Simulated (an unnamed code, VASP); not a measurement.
# ZrCoSeSIBr (1T-CoBrI under 1T-ZrSSe, AA') in two plane-wave programs, part 2 of 2

Wanted: the spread between two codes on one cell, functional and k mesh. The structure shown is the start of the unnamed-code relaxation below; VASP solves that cell, so the two are compared at the walk's first step.

VASP 6.6.1 and the unnamed code.

So far: Starting point; the unnamed code: relaxation, PBE with D3(BJ).

## (3) VASP: single point, PBE with D3(BJ), start cell

Level of this step: PBE with D3(BJ), spin-polarised from a ferromagnetic start; plane waves and PAW (I, Co, Br, Se, Zr_sv, S) (VASP).

The same cell, functional, mesh and smearing now go to VASP, with its own data sets.

Lines of VASP's logs that name or quote its potential files are left out.

File INCAR:

```
SYSTEM = ZrCoSeSIBr
PREC = Accurate
ENCUT = 520
EDIFF = 1E-06
NELM = 200
ISMEAR = -1
SIGMA = 0.05
LREAL = .FALSE.
ALGO = Normal
GGA = PE
IVDW = 12
NBANDS = 33
ISPIN = 2
MAGMOM = -0.01 0.92 0.03 -0 0 0
LASPH = .TRUE.
LMAXMIX = 4
LORBIT = 11
LWAVE = .FALSE.
LCHARG = .FALSE.
ISIF = 2
LDIPOL = .TRUE.
IDIPOL = 3
DIPOL = 0.5 0.5 0.498
LVHAR = .TRUE.
GGA_COMPAT = .FALSE.
NELMDL = -8
KPAR = 2
```

File POSCAR:

```
ZrCoSeSIBr
1.0
    3.7101010000      0.0000000000      0.0000000000
   -1.8550500000      3.2130410000      0.0000000000
    0.0000000000      0.0000000000     49.2148970000
I Co Br Se Zr S
1 1 1 1 1 1
Direct
    0.6666665388      0.3333334371      0.4073969717
    0.0000000000      0.0000000000      0.4380903205
    0.3333333472      0.6666668742      0.4614992692
    0.6666665388      0.3333334371      0.5255042797
    0.3333333472      0.6666668742      0.5615641134
    0.0000000000      0.0000000000      0.5926030283
```

File KPOINTS:

```
Automatic mesh
0
Gamma
12 12 1
0 0 0
```

PAW data sets: I, Co, Br, Se, Zr_sv and S (PBE family, release 64).

The run is started by

```bash
$ mpirun -np 2 vasp_std
```

Numbers of over 12 decimals in the logs are rounded to 6 here.

The log of the run:

```text
[banner, memory and clock lines left out]
running    2 mpi-ranks, on    1 nodes
 distrk:  each k-point on    1 cores,    2 groups
 distr:  one band on    1 cores,    1 groups

 POSCAR found type information on POSCAR I CoBrSeZrS
 POSCAR found :  6 types and       6 ions
 LDA part: xc-table for (Slater+PW92), standard interpolation
 POSCAR, INCAR and KPOINTS ok, starting setup
 FFT: planning ... GRIDC
 FFT: planning ... GRID_SOFT
 FFT: planning ... GRID
 WAVECAR not read
 entering main loop
       N       E                     dE             d eps       ncg     rms          rms(c)
DAV:   1     0.411817147367E+03    0.41182E+03   -0.16385E+04  2836   0.103E+03
DAV:   2     0.274444155964E+02   -0.38437E+03   -0.36932E+03  3478   0.254E+02
DAV:   3    -0.299505757198E+02   -0.57395E+02   -0.56273E+02  3505   0.975E+01
DAV:   4    -0.336329355288E+02   -0.36824E+01   -0.36633E+01  4036   0.241E+01
DAV:   5    -0.337929345250E+02   -0.16000E+00   -0.15977E+00  3992   0.391E+00
DAV:   6    -0.337951392772E+02   -0.22048E-02   -0.22036E-02  3792   0.530E-01
DAV:   7    -0.337952046609E+02   -0.65384E-04   -0.65365E-04  3832   0.880E-02
DAV:   8    -0.337952079502E+02   -0.32893E-05   -0.32886E-05  3960   0.161E-02    0.193E+01
DAV:   9    -0.605142786844E+02   -0.26719E+02   -0.75796E+01  3763   0.886E+01    0.398E+01
DAV:  10    -0.323603115065E+02    0.28154E+02   -0.32499E+01  3732   0.567E+01    0.150E+01
DAV:  11    -0.379066710691E+02   -0.55464E+01   -0.39004E+01  3720   0.540E+01    0.162E+01
DAV:  12    -0.414795115805E+02   -0.35728E+01   -0.62816E+01  3801   0.413E+01    0.421E+01
DAV:  13    -0.314406102282E+02    0.10039E+02   -0.25267E+01  3590   0.247E+01    0.547E+00
DAV:  14    -0.305823965560E+02    0.85821E+00   -0.21423E+00  3528   0.938E+00    0.384E+00
[...]
DAV:  44    -0.307686696793E+02   -0.33735E-04   -0.43576E-07  2051   0.695E-03    0.576E-03
DAV:  45    -0.307686732557E+02   -0.35764E-05   -0.39572E-07  2040   0.683E-03    0.321E-03
DAV:  46    -0.307686778622E+02   -0.46066E-05   -0.49127E-07  2074   0.334E-03    0.220E-03
DAV:  47    -0.307686858420E+02   -0.79798E-05   -0.20529E-07  1958   0.198E-03    0.175E-03
DAV:  48    -0.307686892686E+02   -0.34266E-05   -0.90657E-08  2063   0.153E-03    0.142E-03
DAV:  49    -0.307686907533E+02   -0.14848E-05   -0.35174E-08  2074   0.853E-04    0.104E-03
DAV:  50    -0.307686923155E+02   -0.15622E-05   -0.34755E-08  1940   0.945E-04    0.603E-04
DAV:  51    -0.307686931619E+02   -0.84634E-06   -0.22908E-08  1988   0.798E-04
   1 F= -.32513060E+02 E0= -.32502121E+02  d E =-.218778E-01  mag=     0.9880
```

Hardware: 2 MPI ranks of Intel Xeon Platinum 8259CL at 2.50GHz (Skylake/Cascade Lake), shared host.

OUTCAR, selected parts (step 3):

```text
ion  position               nearest neighbor table
   1  0.667  0.333  0.407-   2 2.62   2 2.62   2 2.62
   2  0.000  0.000  0.438-   3 2.43   3 2.43   3 2.43   1 2.62   1 2.62   1 2.62
   3  0.333  0.667  0.461-   2 2.43   2 2.43   2 2.43
   4  0.667  0.333  0.526-   5 2.78   5 2.78   5 2.78
   5  0.333  0.667  0.562-   6 2.63   6 2.63   6 2.63   4 2.78   4 2.78   4 2.78
   6  0.000  0.000  0.593-   5 2.63   5 2.63   5 2.63

  LATTYP: Found a hexagonal cell.
 ALAT       =     3.7101010000
 C/A-ratio  =    13.2651097639

 Subroutine GETGRP returns: Found  6 space group operations
 (whereof  6 operations were pure point group operations)

The static configuration has the point symmetry C_3v.

 Found     19 irreducible k-points:

   k-points           NKPTS =     19   k-points in BZ     NKDIM =     19   number of bands    NBANDS=     33

   dimension x,y,z NGX =    28 NGY =   28 NGZ =  378
   dimension x,y,z NGXF=    56 NGYF=   56 NGZF=  756

   ENCUT  =  520.0 eV  38.22 Ry    6.18 a.u.   6.90  6.90 91.51*2*pi/ulx,y,z

   NELECT =      47.0000    total number of electrons

 k-points in reciprocal lattice and weights: Automatic mesh
   0.00000000  0.00000000  0.00000000       0.007
   0.08333333  0.00000000  0.00000000       0.042
   0.16666667  0.00000000  0.00000000       0.042
   0.25000000 -0.00000000  0.00000000       0.042
   0.33333333  0.00000000  0.00000000       0.042
   0.41666667  0.00000000  0.00000000       0.042
   0.50000000 -0.00000000  0.00000000       0.021
   0.08333333  0.08333333  0.00000000       0.042
   0.16666667  0.08333333  0.00000000       0.083
[...]
0.33333333  0.25000000  0.00000000       0.083
   0.33333333  0.33333333  0.00000000       0.014

 dipolmoment           0.000000      0.000000      0.072512 electrons x Angstroem

 average (electrostatic) potential at core
       1 -99.2969       2 -90.7329       3 -69.0978       4 -60.1964       5 -87.3032
       6 -93.6919

 E-fermi :  -2.4742

 spin component 1
 k-point     1 :       0.0000    0.0000    0.0000
  band No.  band energies     occupation
    ...
     19      -3.9092      1.00000
     20      -3.9092      1.00000
     21      -3.3313      1.00000
     22      -2.7074      0.99066
     23      -2.7074      0.99066
     24      -1.9021      0.00001
     25      -1.9021      0.00001
     26      -1.5143      0.00000
     27      -1.5143      0.00000
     28      -1.1917      0.00000
    ...

 k-point     2 :       0.0833    0.0000    0.0000
  band No.  band energies     occupation
    ...
     19      -3.8746      1.00000
     20      -3.6984      1.00000
     21      -3.2387      1.00000
     22      -3.1907      1.00000
     23      -2.9202      0.99987
     24      -2.1990      0.00405
     25      -1.9752      0.00005
     26      -1.4969      0.00000
     27      -1.2785      0.00000
     28      -1.0148      0.00000
    ...

 k-point     3 :       0.1667    0.0000    0.0000
  band No.  band energies     occupation
    ...
     20      -3.7419      1.00000
     21      -3.5227      1.00000
     22      -3.2706      1.00000
     23      -3.1702      1.00000
     24      -2.6715      0.98104
     25      -2.1168      0.00079
     26      -1.6694      0.00000
     27      -0.8652      0.00000
     28      -0.6898      0.00000
     29       0.7991      0.00000
    ...

 k-point     4 :       0.2500   -0.0000    0.0000
  band No.  band energies     occupation
    ...
     20      -3.8406      1.00000
     21      -3.5478      1.00000
     22      -3.4909      1.00000
     23      -3.3448      1.00000
     24      -2.7948      0.99836
     25      -2.1953      0.00377
     26      -1.9360      0.00002
     27      -0.5072      0.00000
     28      -0.4043      0.00000
     29       0.9852      0.00000
    ...

 k-point     5 :       0.3333    0.0000    0.0000
  band No.  band energies     occupation
    ...
     20      -3.9346      1.00000
     21      -3.6549      1.00000
     22      -3.5980      1.00000
     23      -3.4598      1.00000
     24      -2.6662      0.97898
     25      -2.1902      0.00341
     26      -2.1761      0.00257
     27      -0.2279      0.00000
     28      -0.1023      0.00000
     29       1.2981      0.00000
    ...

 k-point     6 :       0.4167    0.0000    0.0000
  band No.  band energies     occupation
    ...
     20      -3.9532      1.00000
     21      -3.7314      1.00000
     22      -3.6500      1.00000
     23      -3.5885      1.00000
     24      -2.4845      0.55160
     25      -2.3227      0.04609
     26      -2.1616      0.00193
     27      -0.0152      0.00000
     28       0.2338      0.00000
     29       1.0137      0.00000
    ...

 Edisp (eV)   -1.74437

  Total      -1.44863    -1.44863    -2.88325    -0.00000     0.00000    -0.00000
  in kB      -3.95611    -3.95611    -7.87399    -0.00000     0.00000    -0.00000
  external pressure =       -5.26 kB  Pullay stress =        0.00 kB

  energy-cutoff  :      520.00
  volume of cell :      586.68
      direct lattice vectors                 reciprocal lattice vectors
     3.710101000  0.000000000  0.000000000     0.269534441  0.155615775  0.000000000
    -1.855050000  3.213041000  0.000000000     0.000000000  0.311231634  0.000000000
     0.000000000  0.000000000 49.214897000     0.000000000  0.000000000  0.020319051

 POSITION                                       TOTAL-FORCE (eV/Angst)
 -----------------------------------------------------------------------------------
      1.85505      1.07101     20.05000         0.000000      0.000000     -0.255680
      0.00000      0.00000     21.56057        -0.000000     -0.000000     -0.705143
     -0.00000      2.14203     22.71264        -0.000000      0.000000      0.991550
      1.85505      1.07101     25.86264         0.000000     -0.000000      1.253556
     -0.00000      2.14203     27.63732        -0.000000      0.000000      0.008510
      0.00000      0.00000     29.16490         0.000000     -0.000000     -1.292793
 -----------------------------------------------------------------------------------
    total drift:                                0.001323     -0.001824     -0.000580

  FREE ENERGIE OF THE ION-ELECTRON SYSTEM (eV)
  ---------------------------------------------------
  free  energy   TOTEN  =       -32.5130595560 eV

  energy  without entropy=      -32.4911817640  energy(sigma->0) =      -32.50212066

 vacuum level on the upper side and lower side of the slab         3.063         1.962

 total charge
# of ion       s       p       d       tot
------------------------------------------
    1        1.518   2.733   0.051   4.303
    2        0.339   0.391   7.395   8.125
    3        1.616   3.206   0.052   4.875
    4        1.469   2.343   0.025   3.837
    5        2.162   6.001   1.390   9.554
    6        1.347   2.370   0.000   3.716
--------------------------------------------------
tot          8.451  17.045   8.914  34.409

 magnetization (x)
# of ion       s       p       d       tot
------------------------------------------
    1        0.006  -0.016   0.006  -0.005
    2        0.004   0.005   0.885   0.894
    3        0.008   0.021   0.001   0.031
    4        0.000  -0.002   0.000  -0.001
    5        0.000   0.000   0.007   0.007
    6        0.000   0.001   0.000   0.001
--------------------------------------------------
tot          0.018   0.009   0.899   0.926

[... 6 further parts left out ...]
```

## (4) Comparison

Known differences besides the potentials themselves: VASP starts from the moments at which the unnamed code ended; the unnamed code cuts the interaction across the vacuum, VASP repeats the sheet with a dipole correction (LDIPOL); the data sets hold 75 valence electrons in the unnamed code (on its default PAW (the set named soft_2) files) and 47 in VASP; the cutoff is 420 eV in the unnamed code and 520 eV in VASP. Total energies have different zeros and are not compared.

Forces (eV/Å; atoms numbered as in POSCAR):

| atom | unnamed code x, y, z | VASP x, y, z |
| --- | --- | --- |
| I1 | 0.000, 0.000, -0.261 | 0.000, 0.000, -0.256 |
| Co2 | 0.000, 0.000, -0.693 | 0.000, 0.000, -0.705 |
| Br3 | 0.000, 0.000, 0.986 | 0.000, 0.000, 0.992 |
| Se4 | 0.000, 0.000, 1.265 | 0.000, 0.000, 1.254 |
| Zr5 | 0.000, 0.000, 0.003 | 0.000, 0.000, 0.009 |
| S6 | 0.000, 0.000, -1.300 | 0.000, 0.000, -1.293 |

The forces differ by 4.8 meV/Å r.m.s., which is 0.9 % of the r.m.s. force of 0.516 eV/Å (both taken over all components). Moments aren't recorded for both runs of this pair, so they may hold unlike magnetic states. Where the cell holds vacuum, a pressure given here is an average over it and none of the material.

## (5) Outcome

```json
{
  "r.m.s. force difference (single point, PBE with D3(BJ), start cell)": "0.93 % of the r.m.s. force"
}
```

**Reading.** The r.m.s. force difference is 0.93 % of the r.m.s. force (single point, PBE with D3(BJ), start cell), within the 3 % picked in this series as the mark of a large difference. The data sets hold unlike numbers of valence electrons (75 in the unnamed code and 47 in VASP), so part of the differences may come from the potentials. How closely two codes agree says nothing of how well the functional describes the real material.

[Lines on the potential files, build, host, timing and source positions are cut from VASP's logs without a mark.]

[Logs are printed without paths, hosts, clocks, repeated set-up lines and the standing remarks that a program may print on its own settings, such as how far it seeks lower states.]

[Hosts, paths, dates, database ids (printed as entryN), source tags and the programs' standing remarks are cut or masked in the printed files.]

[VASP runs that did not converge can be left out without a line of their own.]
